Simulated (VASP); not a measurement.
# GdNi: structure and properties in VASP, part 9 of 14

Wanted: the relaxed cell of GdNi and its properties. The start is a cell from a database of measured crystal structures.

VASP 6.6.1, plane waves and PAW; the level of theory is named at each step.

Still holding for the runs below: The magnetic order is the lowest of the few collinear ones that converged above; longer or canted patterns were not tried. The k-mesh is coarse for a metal. A U on the itinerant d states of such a compound is hard to justify; it moves the bands at the Fermi level and favours large moments.

So far, largest spin moment in the PAW sphere (μB): step 2 (magnetic order: ferromagnetic) 7.01; step 3 (magnetic order: antiferromagnetic within the cell) 6.95; step 4 (magnetic order: antiferromagnetic, q = (0, 0, 1/2)) 6.96; step 6 (magnetic order: antiferromagnetic, q = (1/2, 1/2, 0)) 6.97; step 8 (full relaxation (PBEsol + U)) 7.01. The relaxed cell has a, b, c = 3.715, 10.228, 4.097 Å (conventional setting).

### 10. Density, ELF and potential (PBEsol + U)

Level of this step: PBEsol, DFT+U (Gd f 7 eV, Ni d 3 eV), spin-polarised from a ferromagnetic start; plane waves and PAW (Gd, Ni) (VASP).

A single point on the relaxed cell gives a clean self-consistent state, with density, ELF and potential written out.

The input, INCAR:

```
SYSTEM = GdNi
PREC = Accurate
ENCUT = 450
EDIFF = 1E-06
NELM = 150
ISMEAR = 1
SIGMA = 0.2
LREAL = .FALSE.
ALGO = Normal
GGA = PS
NBANDS = 44
ISPIN = 2
MAGMOM = 7.01 7.01 -0.07 -0.07
LDAU = .TRUE.
LDAUTYPE = 2
LDAUL = 3 2
LDAUU = 7 3
LDAUJ = 0 0
LDAUPRINT = 1
LASPH = .TRUE.
LMAXMIX = 6
AMIX = 0.2
BMIX = 1E-04
AMIX_MAG = 0.8
BMIX_MAG = 1E-04
LORBIT = 11
LWAVE = .FALSE.
LCHARG = .TRUE.
ISIF = 2
LELF = .TRUE.
LVHAR = .TRUE.
```

The input, POSCAR:

```
GdNi
1.0
    1.8576797553     -5.1141178439      0.0000000000
    1.8576797553      5.1141178439      0.0000000000
    0.0000000000      0.0000000000      4.0971833396
Gd Ni
2 2
Direct
    0.8615442117      0.1384557883      0.2500000000
    0.1384557883      0.8615442117      0.7500000000
    0.5719458817      0.4280541183      0.2500000000
    0.4280541183      0.5719458817      0.7500000000
```

The input, KPOINTS:

```
Automatic mesh
0
Gamma
6 6 5
0 0 0
```

Potentials, in the order of the species: Gd and Ni (PBE family, release 64).

Launch:

```
> mpirun -np 8 vasp_std
```

What it wrote:

```text
[banner, memory and clock lines left out]
running    8 mpi-ranks, on    1 nodes
 distrk:  each k-point on    8 cores,    1 groups
 distr:  one band on    1 cores,    8 groups

 POSCAR found type information on POSCAR GdNi
 POSCAR found :  2 types and       4 ions
 [... a notice as in an earlier step ...]

 [... a notice as in an earlier step ...]

 LDA part: xc-table for (Slater+PW92), standard interpolation
|                                                                             |
|           W    W    AA    RRRRR   N    N  II  N    N   GGGG   !!!           |
|           W    W   A  A   R    R  NN   N  II  NN   N  G    G  !!!           |
|           W    W  A    A  R    R  N N  N  II  N N  N  G       !!!           |
|           W WW W  AAAAAA  RRRRR   N  N N  II  N  N N  G  GGG   !            |
|           WW  WW  A    A  R   R   N   NN  II  N   NN  G    G                |
|           W    W  A    A  R    R  N    N  II  N    N   GGGG   !!!           |
|                                                                             |
|     The number of bands has been changed from the values supplied in        |
|     The orbitals not found in the WAVECAR file will be initialized with     |
|     random numbers, which is usually adequate. For correlated               |
|     calculations, however, you should redo the groundstate calculation.     |
|     I found NBANDS = 44. Now, NBANDS = 48.                                  |
|                                                                             |

 POSCAR, INCAR and KPOINTS ok, starting setup
 FFT: planning ... GRIDC
 FFT: planning ... GRID_SOFT
 FFT: planning ... GRID
 WAVECAR not read
 entering main loop
       N       E                     dE             d eps       ncg     rms          rms(c)
DAV:   1     0.404880714677E+03    0.40488E+03   -0.16848E+04 11816   0.513E+03
DAV:   2     0.712608418024E+02   -0.33362E+03   -0.27816E+03 11056   0.512E+02
DAV:   3    -0.585868729923E+01   -0.77120E+02   -0.73138E+02 10096   0.187E+02
DAV:   4    -0.189797409489E+02   -0.13121E+02   -0.12936E+02 13824   0.736E+01
DAV:   5    -0.217428115163E+02   -0.27631E+01   -0.27528E+01 14760   0.279E+01    0.674E+01
DAV:   6    -0.325755575995E+02   -0.10833E+02   -0.12301E+01 12528   0.149E+02    0.541E+01
DAV:   7    -0.332489223511E+02   -0.67336E+00   -0.46268E+00 14208   0.321E+01    0.516E+01
DAV:   8    -0.333202539409E+02   -0.71332E-01   -0.24067E+00 13488   0.130E+01    0.377E+01
DAV:   9    -0.337370692001E+02   -0.41682E+00   -0.26735E+00 13296   0.166E+01    0.331E+01
DAV:  10    -0.333540101229E+02    0.38306E+00   -0.34237E+00 12752   0.173E+01    0.836E+00
DAV:  11    -0.332439166479E+02    0.11009E+00   -0.48040E-01 12912   0.674E+00    0.352E+00
DAV:  12    -0.332511370693E+02   -0.72204E-02   -0.74129E-02 14544   0.139E+00    0.424E+00
DAV:  13    -0.332515124708E+02   -0.37540E-03   -0.37752E-03 12528   0.316E-01    0.419E+00
DAV:  14    -0.332512290475E+02    0.28342E-03   -0.30601E-04 14544   0.133E-01    0.402E+00
DAV:  15    -0.332512339817E+02   -0.49342E-05   -0.46242E-05 12224   0.321E-02    0.402E+00
DAV:  16    -0.332511186031E+02    0.11538E-03   -0.49783E-05  9600   0.583E-02    0.396E+00
DAV:  17    -0.332510295437E+02    0.89059E-04   -0.16168E-05 11960   0.357E-02    0.395E+00
DAV:  18    -0.332510395590E+02   -0.10015E-04   -0.17307E-04 13544   0.122E-01    0.410E+00
DAV:  19    -0.332518596330E+02   -0.82007E-03   -0.31207E-03 12680   0.553E-01    0.831E+00
DAV:  20    -0.332535421840E+02   -0.16826E-02   -0.16602E-03 12608   0.434E-01    0.116E+01
DAV:  21    -0.332551209671E+02   -0.15788E-02   -0.86794E-04 13096   0.387E-01    0.150E+01
DAV:  22    -0.332553821963E+02   -0.26123E-03   -0.61739E-04 14272   0.222E-01    0.151E+01
DAV:  23    -0.332561299504E+02   -0.74775E-03   -0.21051E-04 13528   0.170E-01    0.160E+01
DAV:  24    -0.332561678633E+02   -0.37913E-04   -0.78516E-05 12920   0.380E-02    0.161E+01
DAV:  25    -0.332562475738E+02   -0.79711E-04   -0.72037E-06 10584   0.239E-02    0.163E+01
DAV:  26    -0.332562974502E+02   -0.49876E-04   -0.28493E-06  7016   0.219E-02    0.164E+01
DAV:  27    -0.332560391001E+02    0.25835E-03   -0.25660E-05 12824   0.929E-02    0.163E+01
DAV:  28    -0.332559019141E+02    0.13719E-03   -0.38281E-05 13696   0.898E-02    0.156E+01
DAV:  29    -0.332554796407E+02    0.42227E-03   -0.12074E-04 13944   0.140E-01    0.147E+01
DAV:  30    -0.332526996067E+02    0.27800E-02   -0.19165E-03 12408   0.664E-01    0.106E+01
DAV:  31    -0.332519358992E+02    0.76371E-03   -0.10681E-03 13392   0.296E-01    0.877E+00
DAV:  32    -0.332509778153E+02    0.95808E-03   -0.80216E-04 12400   0.446E-01    0.595E+00
DAV:  33    -0.332507515802E+02    0.22624E-03   -0.65804E-04 14568   0.237E-01    0.452E+00
DAV:  34    -0.332506747714E+02    0.76809E-04   -0.14156E-04 14648   0.116E-01    0.371E+00
DAV:  35    -0.332505181244E+02    0.15665E-03   -0.28455E-04 12736   0.250E-01    0.173E+00
DAV:  36    -0.332504837435E+02    0.34381E-04   -0.24130E-04 13720   0.220E-01    0.337E-01
DAV:  37    -0.332504893429E+02   -0.55994E-05   -0.11045E-04 14712   0.727E-02    0.282E-01
DAV:  38    -0.332504898952E+02   -0.55236E-06   -0.93553E-06 13096   0.206E-02
   1 F= -.33250490E+02 E0= -.33251357E+02  d E =0.260014E-02  mag=    14.8661
```

The job ended after 2.2 min (8 MPI ranks of Intel Xeon 6975P-C (Granite Rapids), shared host; peak memory 1.3 GiB).

Parts of OUTCAR (step 10):

```text
   k-points           NKPTS =     39   k-points in BZ     NKDIM =     39   number of bands    NBANDS=     48

   ENCUT  =  450.0 eV  33.07 Ry    5.75 a.u.   9.41  9.41  7.09*2*pi/ulx,y,z

   NELECT =      56.0000    total number of electrons

atom =   1  type =  1  l = 3

 onsite density matrix

spin component  1

  0.9905 -0.0000  0.0002 -0.0000 -0.0000  0.0000  0.0000
 -0.0000  0.9906 -0.0000 -0.0000  0.0000  0.0000  0.0000
  0.0002 -0.0000  0.9904  0.0000  0.0000  0.0000 -0.0000
 -0.0000 -0.0000  0.0000  0.9908 -0.0000 -0.0003  0.0000
 -0.0000  0.0000  0.0000 -0.0000  0.9903 -0.0000 -0.0001
  0.0000  0.0000  0.0000 -0.0003 -0.0000  0.9906  0.0000
  0.0000  0.0000 -0.0000  0.0000 -0.0001  0.0000  0.9904

spin component  2

  0.0025  0.0000  0.0006  0.0000 -0.0000  0.0000  0.0000
  0.0000  0.0030  0.0000 -0.0000 -0.0000  0.0000 -0.0000
  0.0006  0.0000  0.0023  0.0000  0.0000  0.0000  0.0000
  0.0000 -0.0000  0.0000  0.0024 -0.0000 -0.0005  0.0000
 -0.0000 -0.0000  0.0000 -0.0000  0.0032  0.0000  0.0006
  0.0000  0.0000  0.0000 -0.0005  0.0000  0.0033  0.0000
  0.0000 -0.0000  0.0000  0.0000  0.0006  0.0000  0.0029

 occupancies and eigenvectors

  o =  0.0018  v =  0.0000  0.0000  0.0000  0.0000  0.0000  0.0000  0.0000  0.6362 -0.0000 -0.7715  0.0000  0.0000  0.0000 -0.0000      0.0000  0.0000  0.0000  0.0000  0.0000  0.0000  0.0000  0.0000  0.0000  0.0000  0.0000  0.0000  0.0000  0.0000
  o =  0.0022  v =  0.0000  0.0000  0.0000  0.0000  0.0000  0.0000  0.0000  0.0000 -0.0000 -0.0000 -0.9252 -0.0000 -0.3796  0.0000      0.0000  0.0000  0.0000  0.0000  0.0000  0.0000  0.0000  0.0000  0.0000  0.0000  0.0000  0.0000  0.0000  0.0000
  o =  0.0024  v =  0.0000  0.0000  0.0000  0.0000  0.0000  0.0000  0.0000 -0.0000 -0.0000 -0.0000  0.0000 -0.6119  0.0000  0.7909      0.0000  0.0000  0.0000  0.0000  0.0000  0.0000  0.0000  0.0000  0.0000  0.0000  0.0000  0.0000  0.0000  0.0000
  o =  0.0030  v =  0.0000  0.0000  0.0000  0.0000  0.0000  0.0000  0.0000  0.0000 -1.0000  0.0000  0.0000 -0.0000  0.0000 -0.0000      0.0000  0.0000  0.0000  0.0000  0.0000  0.0000  0.0000  0.0000  0.0000  0.0000  0.0000  0.0000  0.0000  0.0000
  o =  0.0030  v =  0.0000  0.0000  0.0000  0.0000  0.0000  0.0000  0.0000  0.7715  0.0000  0.6362  0.0000 -0.0000 -0.0000  0.0000      0.0000  0.0000  0.0000  0.0000  0.0000  0.0000  0.0000  0.0000  0.0000  0.0000  0.0000  0.0000  0.0000  0.0000
  o =  0.0035  v =  0.0000  0.0000  0.0000  0.0000  0.0000  0.0000  0.0000  0.0000  0.0000  0.0000 -0.3796  0.0000  0.9252 -0.0000      0.0000  0.0000  0.0000  0.0000  0.0000  0.0000  0.0000  0.0000  0.0000  0.0000  0.0000  0.0000  0.0000  0.0000
  o =  0.0037  v =  0.0000  0.0000  0.0000  0.0000  0.0000  0.0000  0.0000  0.0000 -0.0000  0.0000 -0.0000  0.7909 -0.0000  0.6119      0.0000  0.0000  0.0000  0.0000  0.0000  0.0000  0.0000  0.0000  0.0000  0.0000  0.0000  0.0000  0.0000  0.0000
  o =  0.9902  v = -0.6180  0.0000  0.7862 -0.0000 -0.0000 -0.0000  0.0000  0.0000  0.0000  0.0000  0.0000  0.0000  0.0000  0.0000      0.0000  0.0000  0.0000  0.0000  0.0000  0.0000  0.0000  0.0000  0.0000  0.0000  0.0000  0.0000  0.0000  0.0000
  o =  0.9902  v =  0.0000 -0.0000 -0.0000 -0.0000 -0.9093 -0.0000 -0.4161  0.0000  0.0000  0.0000  0.0000  0.0000  0.0000  0.0000      0.0000  0.0000  0.0000  0.0000  0.0000  0.0000  0.0000  0.0000  0.0000  0.0000  0.0000  0.0000  0.0000  0.0000
  o =  0.9904  v =  0.0000  0.0000 -0.0000 -0.5837  0.0000 -0.8119 -0.0000  0.0000  0.0000  0.0000  0.0000  0.0000  0.0000  0.0000      0.0000  0.0000  0.0000  0.0000  0.0000  0.0000  0.0000  0.0000  0.0000  0.0000  0.0000  0.0000  0.0000  0.0000
  o =  0.9904  v =  0.0000  0.0000 -0.0000 -0.0000 -0.4161 -0.0000  0.9093  0.0000  0.0000  0.0000  0.0000  0.0000  0.0000  0.0000      0.0000  0.0000  0.0000  0.0000  0.0000  0.0000  0.0000  0.0000  0.0000  0.0000  0.0000  0.0000  0.0000  0.0000
[...]
o =  0.8749  v =  0.0000 -0.0000 -0.0000 -1.0000 -0.0000  0.0000  0.0000  0.0000  0.0000  0.0000      0.0000  0.0000  0.0000  0.0000  0.0000  0.0000  0.0000  0.0000  0.0000  0.0000
  o =  0.8776  v =  0.0000  0.0000  0.0000  0.0000  0.0000  1.0000  0.0000  0.0000  0.0000  0.0000      0.0000  0.0000  0.0000  0.0000  0.0000  0.0000  0.0000  0.0000  0.0000  0.0000
  o =  0.8810  v =  0.0000  0.0000  0.0000  0.0000  0.0000  0.0000  0.0000 -0.7109 -0.0000 -0.7033      0.0000  0.0000  0.0000  0.0000  0.0000  0.0000  0.0000  0.0000  0.0000  0.0000
  o =  0.8931  v =  0.0000  0.0000  0.0000  0.0000  0.0000  0.0000  0.0000 -0.0000  1.0000 -0.0000      0.0000  0.0000  0.0000  0.0000  0.0000  0.0000  0.0000  0.0000  0.0000  0.0000

atom =   4  type =  2  l = 2

 onsite density matrix

spin component  1

spin component  2

 occupancies and eigenvectors

  o =  0.8058  v =  0.0000  1.0000 -0.0000  0.0000  0.0000  0.0000  0.0000  0.0000  0.0000  0.0000      0.0000  0.0000  0.0000  0.0000  0.0000  0.0000  0.0000  0.0000  0.0000  0.0000
  o =  0.8269  v =  0.0000  0.0000  0.6173  0.0000 -0.7868  0.0000  0.0000  0.0000  0.0000  0.0000      0.0000  0.0000  0.0000  0.0000  0.0000  0.0000  0.0000  0.0000  0.0000  0.0000
  o =  0.8412  v =  0.0000  0.0000  0.0000  0.0000  0.0000  0.0000 -0.0000  0.7033 -0.0000 -0.7109      0.0000  0.0000  0.0000  0.0000  0.0000  0.0000  0.0000  0.0000  0.0000  0.0000
  o =  0.8439  v =  0.0000  0.0000  0.0000  0.0000  0.0000  0.0000 -1.0000 -0.0000 -0.0000  0.0000      0.0000  0.0000  0.0000  0.0000  0.0000  0.0000  0.0000  0.0000  0.0000  0.0000
  o =  0.8661  v =  1.0000  0.0000  0.0000  0.0000  0.0000  0.0000  0.0000  0.0000  0.0000  0.0000      0.0000  0.0000  0.0000  0.0000  0.0000  0.0000  0.0000  0.0000  0.0000  0.0000
  o =  0.8666  v =  0.0000 -0.0000 -0.7868 -0.0000 -0.6173  0.0000  0.0000  0.0000  0.0000  0.0000      0.0000  0.0000  0.0000  0.0000  0.0000  0.0000  0.0000  0.0000  0.0000  0.0000
  o =  0.8749  v =  0.0000  0.0000  0.0000 -1.0000  0.0000  0.0000  0.0000  0.0000  0.0000  0.0000      0.0000  0.0000  0.0000  0.0000  0.0000  0.0000  0.0000  0.0000  0.0000  0.0000
  o =  0.8776  v =  0.0000  0.0000  0.0000  0.0000  0.0000  1.0000  0.0000  0.0000  0.0000  0.0000      0.0000  0.0000  0.0000  0.0000  0.0000  0.0000  0.0000  0.0000  0.0000  0.0000
  o =  0.8810  v =  0.0000  0.0000  0.0000  0.0000  0.0000  0.0000 -0.0000 -0.7109  0.0000 -0.7033      0.0000  0.0000  0.0000  0.0000  0.0000  0.0000  0.0000  0.0000  0.0000  0.0000
  o =  0.8931  v =  0.0000  0.0000  0.0000  0.0000  0.0000  0.0000 -0.0000  0.0000  1.0000  0.0000      0.0000  0.0000  0.0000  0.0000  0.0000  0.0000  0.0000  0.0000  0.0000  0.0000

 E-fermi :   5.1372

 spin component 1
 k-point     1 :       0.0000    0.0000    0.0000
  band No.  band energies     occupation
    ...
     30       3.2628      1.00000
     31       3.4490      1.00000
     32       3.4894      1.00000
     33       3.6294      1.00000
     34       3.9067      1.00000
     35       5.8404     -0.00000
     36       6.0030     -0.00000
     37       6.1109     -0.00000
     38       6.8650     -0.00000
     39       7.1942     -0.00000
    ...

 k-point     2 :       0.1667   -0.0000    0.0000
  band No.  band energies     occupation
    ...
     31       3.3612      1.00000
     32       3.4954      1.00000
     33       3.7121      1.00000
     34       3.8354      1.00000
     35       4.9988      0.95690
     36       5.4957     -0.01472
     37       6.2018     -0.00000
     38       6.8934     -0.00000
     39       7.0165     -0.00000
     40       7.6914     -0.00000
    ...

  Total       -0.0760316     -0.0576714     -0.0985091      0.0000000      0.0000000      0.0000000
  in kB       -1.5647592     -1.1868996     -2.0273552      0.0000000      0.0000000      0.0000000
  external PRESSURE =      -1.5930047 kB  Pullay stress =       0.0000000 kB

 POSITION                                       TOTAL-FORCE (eV/Angst)
 -----------------------------------------------------------------------------------
      1.85768     -3.69796      1.02430         0.000000     -0.003293     -0.000000
      1.85768      3.69796      3.07289         0.000000      0.003293      0.000000
      1.85768     -0.73588      1.02430         0.000000      0.000549      0.000000
      1.85768      0.73588      3.07289         0.000000     -0.000549     -0.000000
 -----------------------------------------------------------------------------------
    total drift:                                0.000000      0.000000      0.000000

  FREE ENERGIE OF THE ION-ELECTRON SYSTEM (eV)
  ---------------------------------------------------
  free  energy   TOTEN  =       -33.2504898952 eV

  energy  without entropy=      -33.2530900391  energy(sigma->0) =      -33.25135661

[... 6 parts as in an earlier step ...]

[... 15 further parts left out ...]
```

With spin, VASP writes an ELF for each channel.

This step gave:

```yaml
scf_cycles: 38
bands: 48
pressure: -0.1593 GPa
```

Valence electrons inside each PAW sphere by angular momentum. Sphere charges, by row:

```csv
atom,s (e),p (e),d (e),f (e),tot (e)
Gd1,2.07,5.578,0.611,6.947,15.21
Gd2,2.07,5.578,0.611,6.947,15.21
Ni3,0.584,0.309,8.549,0,9.441
Ni4,0.584,0.309,8.549,0,9.441
```

Spin density in the bc plane of the conventional cell at fractional x = 0.000, with atoms of Gd and Ni within 0.2 Å of it.

Ten even steps from '_' (0 e/Å³) to '@' (12 e/Å³), each cell a mean:
```
__________________________________________________________
______________________________________________..==++::____
______________________________________________::%%@@==____
______________________________________________..==++::____
__________________________________________________..______
__________________________________________________________
______..::..______________________________________________
____..**%%--______________________________________________
____..##%%==______________________________________________
______::::..______________________________________________
__________________________________________________________
```
Columns run along b (10.2 Å), rows up along c (4.1 Å), edges of the conventional cell, whose origin can differ from the input's. Atoms in or near the plane, at fractional coordinates: Gd at (0.14, 0.25), Gd at (0.86, 0.75), Ni at (0.43, 0.25), Ni at (0.57, 0.75).

ELF of up spins in the bc plane of the conventional cell at fractional x = 0.000, with atoms of Gd and Ni within 0.2 Å of it. It is the smooth field of the valence electrons, not physical close to the nuclei.

Values, 6 rows by 16 columns, each cell a mean:
```
0.17 0.18 0.17 0.19 0.32 0.37 0.35 0.30 0.16 0.12 0.28 0.30 0.34 0.69 0.65 0.25
0.22 0.32 0.31 0.35 0.30 0.22 0.30 0.27 0.08 0.02 0.19 0.25 0.50 0.71 0.74 0.41
0.15 0.17 0.20 0.16 0.31 0.41 0.35 0.30 0.20 0.18 0.32 0.33 0.27 0.59 0.55 0.20
0.18 0.58 0.71 0.45 0.25 0.33 0.15 0.13 0.27 0.35 0.37 0.34 0.21 0.17 0.18 0.19
0.27 0.74 0.68 0.63 0.24 0.24 0.04 0.04 0.23 0.32 0.23 0.27 0.35 0.31 0.32 0.27
0.15 0.46 0.62 0.35 0.27 0.37 0.20 0.18 0.28 0.33 0.40 0.36 0.18 0.19 0.18 0.15
```
Columns run along b (10.2 Å), rows up along c (4.1 Å), edges of the conventional cell, whose origin can differ from the input's. Atoms in or near the plane, at fractional coordinates: Gd at (0.14, 0.25), Gd at (0.86, 0.75), Ni at (0.43, 0.25), Ni at (0.57, 0.75).

Valence density in the bc plane of the conventional cell at fractional x = 0.000, with atoms of Gd and Ni within 0.2 Å of it. It is the smooth field of the valence electrons, not physical close to the nuclei.

Ten even steps from '0' (0 e/Å³) to '9' (13 e/Å³), each cell a mean:
```
00000000000000000000000011100
00000000000000025410000256310
00000000000000049720000389610
00000000000000025410000267410
00000000000000001000000012100
00000000000000000000000000000
00134200000121000000000000000
00379510000485100000000000000
00389510000486100000000000000
00134200000122000000000000000
00000000000000000000000000000
```
Columns run along b (10.2 Å), rows up along c (4.1 Å), edges of the conventional cell, whose origin can differ from the input's. Atoms in or near the plane, at fractional coordinates: Gd at (0.14, 0.25), Gd at (0.86, 0.75), Ni at (0.43, 0.25), Ni at (0.57, 0.75).

In this run the pressure is -0.16 GPa, small enough to go on.

(Part 9 of 14 ends here.)

[Lines on the potential files, build, host, timing and source positions are cut from VASP's logs without a mark.]

[Logs are printed without paths, hosts, clocks, repeated set-up lines and the standing remarks that a program may print on its own settings, such as how far it seeks lower states.]

[Hosts, paths, dates, database ids (printed as entryN), source tags and the programs' standing remarks are cut or masked in the printed files.]

[A measured line is paired with the nearest computed mode of its activity, which favours agreement.]

[In band tables of VASP the shares of atoms and orbitals are scaled to a sum of 1 inside the atoms' spheres.]
